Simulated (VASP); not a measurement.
VASP runs on SiMo3 (space group Pm-3n) share one base input (PBE GGA, plane waves, VASP's PBE PAW potentials (set 64)) and change the settings named in each case.

POSCAR:
```
SiMo3
1
    4.9517990000     0.0000000000     0.0000000000
    0.0000000000     4.9517990000     0.0000000000
    0.0000000000     0.0000000000     4.9517990000
Si Mo
2 6
Direct
  0.5000000000   0.5000000000   0.5000000000
  0.0000000000   0.0000000000   0.0000000000
  0.0000000000   0.5000000000   0.2500000000
  0.0000000000   0.5000000000   0.7500000000
  0.2500000000   0.0000000000   0.5000000000
  0.7500000000   0.0000000000   0.5000000000
  0.5000000000   0.2500000000   0.0000000000
  0.5000000000   0.7500000000   0.0000000000
```

INCAR:
```
SYSTEM = SiMo3
PREC = Accurate
ENCUT = 300
EDIFF = 1E-6
NELM = 100
ALGO = Normal
LREAL = .FALSE.
LASPH = .TRUE.
ISMEAR = 0
SIGMA = 0.272
GGA = PE
LMAXMIX = 4
LWAVE = .FALSE.
LCHARG = .FALSE.
ISIF = 2
```

### KPOINTS
```
kpoints
0
Gamma
  7 7 7
```

POTCAR, in this order: Si Mo_sv (PBE.64 set). Program: vasp_std.

```csv
change,E(σ→0) (eV/atom),pressure (GPa),−TS (eV)
base run,-9.8685,-6.55,-0.1393
"EDIFF = 1E-09, ENCUT = 420, KPOINTS 10×10×10 Γ-centred mesh",-9.8663,(withheld),(withheld)
"EDIFF = 1E-04, ENCUT = 210, ISMEAR = -1, SIGMA = 0.5, KPOINTS 4×4×4 Γ-centred mesh",-9.7574,-39.14,-4.4620
"ENCUT = 240, GGA removed, KPOINTS 6×6×6 Γ-centred mesh shifted by (0.5, 0.5, 0.5), POTCAR Si Mo_sv (LDA.64 set)",-10.8893,-22.79,-0.1389
"EDIFF = 1E-04, ENCUT = 210, GGA removed, KPOINTS 8×8×8 Γ-centred mesh shifted by (0.5, 0.5, 0.5), POTCAR Si Mo_sv (LDA.64 set)",-10.8255,-48.10,-0.1355
"ISMEAR = -1, SIGMA = 0.136, KPOINTS 4×4×4 Γ-centred mesh",-9.8539,-5.65,-0.2721
```

Complete the blanks.

- EDIFF = 1E-09, ENCUT = 420, KPOINTS 10×10×10 Γ-centred mesh, pressure (GPa): -6.49
- EDIFF = 1E-09, ENCUT = 420, KPOINTS 10×10×10 Γ-centred mesh, −TS (eV): -0.1504

Energies of different potentials or functionals have different zeros.  The pressures at 210 and 240 eV carry a large Pulay error from the low cutoff, so they don't show the effect of the functional or the smearing.

Left out are runs that ran out of time, are held back, or changed the cell or the kind of run, fixed moments of cells without a moment, rows past the twelfth, gaps on odd meshes, pressures of charged cells and columns that move by less than the noise.

The structure comes from a computed database's SiMo3 entry; how it stands against other phases isn't given here. The cell was not relaxed at this level, its lattice was scaled by up to 2.5 %.
